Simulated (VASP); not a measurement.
All values below come from optB86b-vdW, VASP's PBE PAW potentials (set 64) (plane waves; VASP).

Input for VASP

INCAR:
```
SYSTEM = TiS2
PREC = Accurate
ENCUT = 520
EDIFF = 1E-6
NELM = 100
ALGO = Normal
LREAL = .FALSE.
LASPH = .TRUE.
ISMEAR = 1
SIGMA = 0.1
GGA = MK
PARAM1 = 0.1234
PARAM2 = 1.0
LUSE_VDW = .TRUE.
AGGAC = 0.0
LMAXMIX = 4
LWAVE = .FALSE.
LCHARG = .FALSE.
IBRION = 2
ISIF = 3
NSW = 60
EDIFFG = -0.02
```

File POSCAR:
```
TiS2
1
    1.6906451508    -2.9282836621     0.0000000000
    1.6906451508     2.9282836621     0.0000000000
    0.0000000000     0.0000000000     5.6989391728
Ti S
1 2
Direct
  0.0000000000   0.0000000000   0.0000000000
  0.3333330000   0.6666670000   0.2506947583
  0.6666670000   0.3333330000   0.7493052417
```

File KPOINTS:
```
Automatic mesh
0
Gamma
9 9 5
0 0 0
```

POTCAR, in this order: Ti_sv S (PBE.64 set). Program: vasp_std.

Output

File OSZICAR:
```
       N       E                     dE             d eps       ncg     rms          rms(c)
DAV:   1     0.214697658762E+03    0.21470E+03   -0.12039E+04  1600   0.151E+03
DAV:   2     0.345912617982E+01   -0.21124E+03   -0.20917E+03  1800   0.384E+02
DAV:   3    -0.175106694509E+02   -0.20970E+02   -0.20383E+02  2472   0.109E+02
DAV:   4    -0.181201755093E+02   -0.60951E+00   -0.60925E+00  2072   0.194E+01
DAV:   5    -0.181439883496E+02   -0.23813E-01   -0.23812E-01  2544   0.335E+00    0.149E+01
DAV:   6    -0.156474791646E+02    0.24965E+01   -0.42729E+01  2224   0.526E+01    0.117E+01
DAV:   7    -0.147527534388E+02    0.89473E+00   -0.22793E+01  2272   0.341E+01    0.600E+00
DAV:   8    -0.145371779646E+02    0.21558E+00   -0.42940E+00  2048   0.164E+01    0.309E+00
DAV:   9    -0.144612254308E+02    0.75953E-01   -0.57467E-01  2112   0.612E+00    0.609E-01
DAV:  10    -0.144616634044E+02   -0.43797E-03   -0.17427E-02  1744   0.119E+00    0.385E-01
DAV:  11    -0.144641795855E+02   -0.25162E-02   -0.16914E-02  2528   0.907E-01    0.377E-01
DAV:  12    -0.144618697086E+02    0.23099E-02   -0.16085E-02  2368   0.881E-01    0.589E-02
DAV:  13    -0.144619345738E+02   -0.64865E-04   -0.43721E-04  1952   0.169E-01    0.445E-02
DAV:  14    -0.144619061231E+02    0.28451E-04   -0.14381E-04  2208   0.956E-02    0.841E-03
DAV:  15    -0.144619058799E+02    0.24325E-06   -0.94698E-06  1984   0.200E-02
   1 F= -.14461906E+02 E0= -.14462005E+02  d E =-.144619E+02
```

### OUTCAR
```
------------------------ aborting loop because EDIFF is reached ----------------------------------------
  FORCE on cell =-STRESS in cart. coord.  units (eV):
  Direction    XX          YY          ZZ          XY          YZ          ZX
  --------------------------------------------------------------------------------------
  Total        0.0099136      0.0099136      0.0224297      0.0000000      0.0000000      0.0000000
  in kB        0.2814824      0.2814825      0.6368614      0.0000000      0.0000000      0.0000000
  external PRESSURE =       0.3999421 kB  Pullay stress =       0.0000000 kB
  volume of cell :       56.43
      direct lattice vectors                 reciprocal lattice vectors
     1.690645151 -2.928283662  0.000000000     0.295745089 -0.170748485  0.000000000
     1.690645151  2.928283662  0.000000000     0.295745089  0.170748485  0.000000000
     0.000000000  0.000000000  5.698939173     0.000000000  0.000000000  0.175471253
  FREE ENERGIE OF THE ION-ELECTRON SYSTEM (eV)
  ---------------------------------------------------
  free  energy   TOTEN  =       -14.4619058799 eV

  energy  without entropy=      -14.4622038246  energy(sigma->0) =      -14.46200519

 reached required accuracy - stopping structural energy minimisation
```
(Selected blocks of OUTCAR.)

The compound is TiS2 in the 1T layered structure. It was relaxed first. The start is the result of an earlier pass.
